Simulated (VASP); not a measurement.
Output of a VASP run:

OSZICAR:
```
       N       E                     dE             d eps       ncg     rms          rms(c)
DAV:   1     0.100397973540E+03    0.10040E+03   -0.10858E+04   510   0.128E+03
DAV:   2    -0.179421260385E+02   -0.11834E+03   -0.11645E+03   643   0.261E+02
DAV:   3    -0.247114300424E+02   -0.67693E+01   -0.67547E+01   727   0.558E+01
DAV:   4    -0.248007594654E+02   -0.89329E-01   -0.89299E-01   672   0.754E+00
DAV:   5    -0.248031042627E+02   -0.23448E-02   -0.23445E-02   741   0.110E+00    0.484E+01
DAV:   6    -0.230263299155E+02    0.17768E+01   -0.58881E+00   622   0.121E+01    0.367E+01
DAV:   7    -0.229834698197E+02    0.42860E-01   -0.18105E+00   657   0.843E+00    0.353E+00
DAV:   8    -0.229224024299E+02    0.61067E-01   -0.30926E-01   566   0.346E+00    0.185E+00
DAV:   9    -0.229202442055E+02    0.21582E-02   -0.31512E-02   749   0.115E+00    0.889E-01
DAV:  10    -0.229202492160E+02   -0.50104E-05   -0.31283E-03   664   0.316E-01    0.292E-01
DAV:  11    -0.229203652337E+02   -0.11602E-03   -0.66463E-04   720   0.154E-01    0.339E-01
DAV:  12    -0.229203339708E+02    0.31263E-04   -0.12327E-04   664   0.611E-02    0.103E-01
DAV:  13    -0.229203362190E+02   -0.22481E-05   -0.12761E-05   664   0.249E-02    0.173E-02
DAV:  14    -0.229203373667E+02   -0.11477E-05   -0.16409E-06   623   0.957E-03    0.855E-03
DAV:  15    -0.229203373837E+02   -0.16958E-07   -0.22876E-07   437   0.378E-03
   1 F= -.22920337E+02 E0= -.22920337E+02  d E =-.229203E+02
```

**OUTCAR**
```
------------------------ aborting loop because EDIFF is reached ----------------------------------------
  FORCE on cell =-STRESS in cart. coord.  units (eV):
  Direction    XX          YY          ZZ          XY          YZ          ZX
  --------------------------------------------------------------------------------------
  Total       -0.0302788     -0.0302787      0.0406176      0.0000000      0.0000000     -0.0000000
  in kB       -0.6466997     -0.6466996      0.8675181      0.0000000      0.0000000     -0.0000000
  external PRESSURE =      -0.1419604 kB  Pullay stress =       0.0000000 kB
  volume of cell :       75.01
      direct lattice vectors                 reciprocal lattice vectors
     1.824392671 -3.159940581  0.000000000     0.274063806 -0.158230823  0.000000000
     1.824392671  3.159940581  0.000000000     0.274063806  0.158230823  0.000000000
     0.000000000  0.000000000  6.506069549     0.000000000  0.000000000  0.153702630
  FREE ENERGIE OF THE ION-ELECTRON SYSTEM (eV)
  ---------------------------------------------------
  free  energy   TOTEN  =       -22.9203373837 eV

  energy  without entropy=      -22.9203373837  energy(sigma->0) =      -22.92033738

 reached required accuracy - stopping structural energy minimisation
```
(Selected blocks of OUTCAR.)

**POSCAR**
```
HfS2
1
    1.8243926713    -3.1599405808     0.0000000000
    1.8243926713     3.1599405808    -0.0000000000
    0.0000000000     0.0000000000     6.5060695494
Hf S
1 2
Direct
  0.0000000000   0.0000000000   1.0000000000
  0.3333330000   0.6666670000   0.2215855998
  0.6666670000   0.3333330000   0.7784144002
```

Task: Write an INCAR and KPOINTS that could have produced this output.

Result: This is not unique; one that fits is the input of the run itself, PBE GGA, plane waves, VASP's PBE PAW potentials (set 64).

KPOINTS:
```
kpoints
0
Gamma
6 6 3
```

**INCAR**
```
SYSTEM = HfS2
PREC = Accurate
ENCUT = 520
EDIFF = 1E-6
NELM = 100
ALGO = Normal
LREAL = .FALSE.
LASPH = .TRUE.
ISMEAR = 0
SIGMA = 0.05
GGA = PE
LMAXMIX = 6
LWAVE = .FALSE.
LCHARG = .FALSE.
IBRION = 2
ISIF = 3
NSW = 60
EDIFFG = -0.02
```

POTCAR, in this order: Hf_pv S (PBE.64 set). Program: vasp_std.

Without a dispersion term in the relaxation, distances and binding between the weakly bound layers, chains or molecules are unreliable, and so is what depends on them.

The compound is HfS2 in the 1T layered structure. It was relaxed first, which changed the volume by +12 %. The start is the result of an earlier pass.
